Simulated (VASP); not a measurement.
All values below come from PBE GGA, VASP's PBE PAW potentials (set 64) (plane waves; VASP 6.6.1).

Input for VASP

POSCAR:
```
La
1.0
  1.8872050887  -3.2687353263   0.0000000000
  1.8872050887   3.2687353263   0.0000000000
  0.0000000000   0.0000000000  12.0642740823
La
4
direct
  1.0000000000   0.0000000000   0.5000000000
  1.0000000000   0.0000000000   0.0000000000
  0.3333330000   0.6666670000   0.2500000000
  0.6360741284   0.3639258716   0.7500000000
```

### INCAR
```
# general
SYSTEM =La
PREC   =Accurate
ENCUT  =480
LREAL  =.False.
LASPH  =.True.

# electronic loop
EDIFF  =1E-7
NELM   =100
ALGO   =Normal
LMAXMIX=6

# smearing
ISMEAR =1
SIGMA  =0.1

# functional
GGA    =PE

# ions
ISIF   =2

# output
LWAVE  =.False.
LCHARG =.False.
```

### KPOINTS
```
Automatic mesh
0
Gamma
10 10 4
0 0 0
```

POTCAR, in this order: La (PBE.64 set). Program: vasp_std.

Output of the run:

### OUTCAR
```
 ion  position               nearest neighbor table
   1  0.000  0.000  0.500-   4 3.67   4 3.67
   2  0.000  0.000  0.000-   4 3.67   4 3.67
   3  0.333  0.667  0.250-
   4  0.636  0.364  0.750-   1 3.67   2 3.67   1 3.67   2 3.67
  LATTYP: Found a hexagonal cell.
 ALAT       =     3.7744103752
 C/A-ratio  =     3.1963334357
 Subroutine PRICEL returns:
 Original cell was already a primitive cell.
 Subroutine GETGRP returns: Found  4 space group operations
The static configuration has the point symmetry C_1h.
 The point group associated with its full space group is C_2v.
The dynamic configuration has the point symmetry C_1h.
 Subroutine INISYM returns: Found  4 space group operations
 Subroutine IBZKPT returns following result:
 Found     93 irreducible k-points:

 Following reciprocal coordinates:
            Coordinates               Weight
  0.000000  0.000000  0.000000      1.000000
  0.100000 -0.000000  0.000000      4.000000
 -0.100000  0.100000  0.000000      2.000000
  0.200000 -0.000000  0.000000      4.000000
 -0.200000  0.200000  0.000000      2.000000
...
```

File OSZICAR:
```
       N       E                     dE             d eps       ncg     rms          rms(c)
DAV:   1     0.561019298545E+03    0.56102E+03   -0.14269E+04  4844   0.216E+03
DAV:   2     0.112117754807E+03   -0.44890E+03   -0.44358E+03  7364   0.444E+02
DAV:   3    -0.347674669658E+01   -0.11559E+03   -0.11459E+03  8808   0.271E+02
DAV:   4    -0.172688229335E+02   -0.13792E+02   -0.13581E+02  8920   0.941E+01
DAV:   5    -0.192386975025E+02   -0.19699E+01   -0.19053E+01  9440   0.327E+01    0.486E+00
DAV:   6    -0.194779029804E+02   -0.23921E+00   -0.26495E+00  9440   0.117E+01    0.249E+00
DAV:   7    -0.195115529728E+02   -0.33650E-01   -0.40428E-01  9336   0.450E+00    0.640E-01
DAV:   8    -0.195183412056E+02   -0.67882E-02   -0.75189E-02  9408   0.174E+00    0.390E-01
DAV:   9    -0.195218375667E+02   -0.34964E-02   -0.15393E-02  8568   0.886E-01    0.207E-01
DAV:  10    -0.195241538825E+02   -0.23163E-02   -0.77605E-03  8568   0.624E-01    0.111E-01
DAV:  11    -0.195242959526E+02   -0.14207E-03   -0.17467E-03  8936   0.312E-01    0.406E-02
DAV:  12    -0.195242735558E+02    0.22397E-04   -0.26045E-04  8920   0.126E-01    0.353E-02
DAV:  13    -0.195242822094E+02   -0.86535E-05   -0.53305E-05  8896   0.606E-02    0.134E-02
DAV:  14    -0.195242829380E+02   -0.72860E-06   -0.79037E-06  9360   0.263E-02    0.368E-03
DAV:  15    -0.195242822062E+02    0.73180E-06   -0.10305E-06  7120   0.964E-03    0.284E-03
DAV:  16    -0.195242819754E+02    0.23073E-06   -0.36938E-07  6056   0.697E-03    0.520E-04
DAV:  17    -0.195242820504E+02   -0.74940E-07   -0.43611E-08  4296   0.468E-03
   1 F= -.19524282E+02 E0= -.19523708E+02  d E =-.172226E-02
```

**OUTCAR**
```
------------------------ aborting loop because EDIFF is reached ----------------------------------------
  FORCE on cell =-STRESS in cart. coord.  units (eV):
  Direction    XX          YY          ZZ          XY          YZ          ZX
  --------------------------------------------------------------------------------------
  Total        0.2738210     -0.1070019      0.0219749      0.0000000      0.0000000      0.0000000
  in kB        2.9474561     -1.1517870      0.2365415      0.0000000      0.0000000      0.0000000
  external PRESSURE =       0.6774036 kB  Pullay stress =       0.0000000 kB
  volume of cell :      148.84
      direct lattice vectors                 reciprocal lattice vectors
     1.887205089 -3.268735326  0.000000000     0.264942058 -0.152964358  0.000000000
     1.887205089  3.268735326  0.000000000     0.264942058  0.152964358  0.000000000
     0.000000000  0.000000000 12.064274082     0.000000000  0.000000000  0.082889364
 POSITION                                       TOTAL-FORCE (eV/Angst)
 -----------------------------------------------------------------------------------
      0.00000      0.00000      6.03214         0.000000      0.045956     -0.000041
      0.00000      0.00000      0.00000         0.000000      0.045956      0.000041
      1.88721      1.08958      3.01607         0.000000      0.016399      0.000000
      1.88721     -0.88958      9.04821         0.000000     -0.108311      0.000000
 -----------------------------------------------------------------------------------
    total drift:                                0.000000     -0.000209      0.000000
  FREE ENERGIE OF THE ION-ELECTRON SYSTEM (eV)
  ---------------------------------------------------
  free  energy   TOTEN  =       -19.5242820504 eV

  energy  without entropy=      -19.5225597920  energy(sigma->0) =      -19.52370796
```
(Selected blocks of OUTCAR.)

The compound is La in the dhcp structure. This cell was strained or had an atom moved on purpose.
